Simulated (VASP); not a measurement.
Level of theory: LDA (Ceperley-Alder, Perdew-Zunger), VASP's LDA PAW potentials (set 64) (plane waves; VASP).

VASP input:

POSCAR:
```
GaSb
1
    0.0000000000     2.8991932344     2.8991932344
    2.8991932344     0.0000000000     2.8991932344
    2.8991932344     2.8991932344     0.0000000000
Ga Sb
1 1
Direct
  0.0000000000   0.0000000000   0.0000000000
  0.2500000000   0.2500000000   0.2500000000
```

**KPOINTS**
```
Automatic
0
gamma
8 8 8
0 0 0
```

### INCAR
```
SYSTEM = GaSb
PREC = Accurate
ENCUT = 500
EDIFF = 1E-6
NELM = 100
ALGO = Normal
LREAL = .FALSE.
LASPH = .TRUE.
ISMEAR = 0
SIGMA = 0.05
LMAXMIX = 4
LWAVE = .FALSE.
LCHARG = .FALSE.
IBRION = 2
ISIF = 3
NSW = 40
EDIFFG = -0.02
PSTRESS = 200
```

POTCAR, in this order: Ga_d Sb (LDA.64 set). Program: vasp_std.

The run wrote:

### OSZICAR
```
       N       E                     dE             d eps       ncg     rms          rms(c)
DAV:   1     0.790354915725E+02    0.79035E+02   -0.88920E+03   762   0.176E+03
DAV:   2    -0.304056480257E+01   -0.82076E+02   -0.79527E+02   844   0.310E+02
DAV:   3    -0.855330721454E+01   -0.55127E+01   -0.54572E+01   914   0.721E+01
DAV:   4    -0.864907238221E+01   -0.95765E-01   -0.95744E-01   871   0.106E+01
DAV:   5    -0.865171988082E+01   -0.26475E-02   -0.26475E-02   949   0.154E+00    0.406E+00
DAV:   6    -0.853107182710E+01    0.12065E+00   -0.96124E-02  1014   0.582E+00    0.240E+00
DAV:   7    -0.848141103280E+01    0.49661E-01   -0.92017E-02   824   0.262E+00    0.341E-01
DAV:   8    -0.848134810585E+01    0.62927E-04   -0.60261E-03   892   0.115E+00    0.143E-01
DAV:   9    -0.848138831881E+01   -0.40213E-04   -0.47581E-04   823   0.197E-01    0.476E-02
DAV:  10    -0.848137858391E+01    0.97349E-05   -0.21947E-05   933   0.451E-02    0.128E-02
DAV:  11    -0.848138133736E+01   -0.27535E-05   -0.45541E-06   839   0.202E-02    0.484E-03
DAV:  12    -0.848138129474E+01    0.42625E-07   -0.20726E-07   437   0.427E-03
   1 F= -.23974977E+01 E0= -.23974977E+01  d E =-.239750E+01
       N       E                     dE             d eps       ncg     rms          rms(c)
DAV:   1    -0.166468174387E+02   -0.81654E+01   -0.97558E+01   999   0.163E+02    0.201E+01
DAV:   2    -0.855824314928E+01    0.80886E+01   -0.32867E+01   929   0.250E+02    0.623E+00
DAV:   3    -0.733527823742E+01    0.12230E+01   -0.18405E+00   874   0.226E+01    0.375E+00
DAV:   4    -0.692263591056E+01    0.41264E+00   -0.25940E-01   971   0.543E+00    0.692E-01
DAV:   5    -0.691273367856E+01    0.99022E-02   -0.17238E-02  1121   0.224E+00    0.436E-01
DAV:   6    -0.690718016814E+01    0.55535E-02   -0.61059E-03  1157   0.156E+00    0.213E-02
DAV:   7    -0.690726494540E+01   -0.84777E-04   -0.88897E-04   794   0.338E-01    0.377E-02
DAV:   8    -0.690726918322E+01   -0.42378E-05   -0.12742E-05   966   0.435E-02    0.182E-02
DAV:   9    -0.690726987452E+01   -0.69131E-06   -0.29422E-06   809   0.259E-02
   2 F= -.20797682E+01 E0= -.20795432E+01  d E =0.317729E+00
       N       E                     dE             d eps       ncg     rms          rms(c)
DAV:   1    -0.115337004204E+02   -0.46264E+01   -0.51157E+01  1004   0.183E+02    0.102E+01
DAV:   2    -0.894209379149E+01    0.25916E+01   -0.40272E+00   934   0.402E+01    0.497E+00
DAV:   3    -0.821275154423E+01    0.72934E+00   -0.11671E+00   999   0.225E+01    0.767E-01
DAV:   4    -0.814431390607E+01    0.68438E-01   -0.16970E-01   909   0.863E+00    0.364E-01
DAV:   5    -0.814033749946E+01    0.39764E-02   -0.19023E-02   904   0.300E+00    0.165E-01
DAV:   6    -0.813892478761E+01    0.14127E-02   -0.44596E-03   939   0.138E+00    0.380E-02
DAV:   7    -0.813882459670E+01    0.10019E-03   -0.91132E-04   969   0.668E-01    0.122E-02
DAV:   8    -0.813882478318E+01   -0.18649E-06   -0.12417E-04   899   0.188E-01    0.441E-03
DAV:   9    -0.813882478164E+01    0.15461E-08   -0.52666E-06   782   0.245E-02
   3 F= -.25311767E+01 E0= -.25311767E+01  d E =-.133679E+00
       N       E                     dE             d eps       ncg     rms          rms(c)
DAV:   1    -0.812159927119E+01    0.17226E-01   -0.24735E-02   994   0.325E+00    0.252E-01
DAV:   2    -0.812008732775E+01    0.15119E-02   -0.29563E-03   964   0.134E+00    0.113E-01
DAV:   3    -0.811972705435E+01    0.36027E-03   -0.34653E-04   989   0.385E-01    0.277E-02
DAV:   4    -0.811968313154E+01    0.43923E-04   -0.46374E-05   933   0.104E-01    0.808E-03
DAV:   5    -0.811968061617E+01    0.25154E-05   -0.22273E-06   750   0.201E-02    0.257E-03
DAV:   6    -0.811968043650E+01    0.17967E-06   -0.36676E-07   377   0.124E-02
   4 F= -.25314388E+01 E0= -.25314388E+01  d E =-.133941E+00
```

### OUTCAR
```
------------------------ aborting loop because EDIFF is reached ----------------------------------------
  FORCE on cell =-STRESS in cart. coord.  units (eV):
  Direction    XX          YY          ZZ          XY          YZ          ZX
  --------------------------------------------------------------------------------------
  Total        5.5873313      5.5873313      5.5873313      0.0000000      0.0000000      0.0000000
  in kB      199.9674185    199.9674185    199.9674185      0.0000000      0.0000000      0.0000000
  external PRESSURE =      -0.0325815 kB  Pullay stress =     200.0000000 kB
  volume of cell :       44.77
      direct lattice vectors                 reciprocal lattice vectors
    -0.000000000  2.818222358  2.818222358    -0.177416803  0.177416803  0.177416803
     2.818222358  0.000000000  2.818222358     0.177416803 -0.177416803  0.177416803
     2.818222358  2.818222358 -0.000000000     0.177416803  0.177416803 -0.177416803
  FREE ENERGIE OF THE ION-ELECTRON SYSTEM (eV)
  ---------------------------------------------------
  free  energy   TOTEN  =        -8.1196804365 eV

  energy  without entropy=       -8.1196804359  energy(sigma->0) =       -8.11968044
  enthalpy is  TOTEN    =        -2.5314387989 eV   P V=        5.5882416376

 reached required accuracy - stopping structural energy minimisation
```
(Selected blocks of OUTCAR.)

CONTCAR:
```
GaSb
   1.00000000000000
    -0.0000000000000000    2.8182223579339496    2.8182223579339496
     2.8182223579339496    0.0000000000000000    2.8182223579339496
     2.8182223579339496    2.8182223579339496   -0.0000000000000000
  Ga              Sb
     1     1
Direct
     1.0000000000000000    1.0000000000000000    1.0000000000000000
     0.2500000000000000    0.2500000000000000    0.2500000000000000
```

Energy and stress use the plane-wave basis of the starting cell.

The compound is GaSb in the zinc blende structure. This run relaxes it under an external pressure of 20 GPa. Real GaSb turns into a denser, metallic phase well below that pressure, so the result describes compressed, metastable zinc blende. Symmetry was kept, so distortions that lower it aren't found.
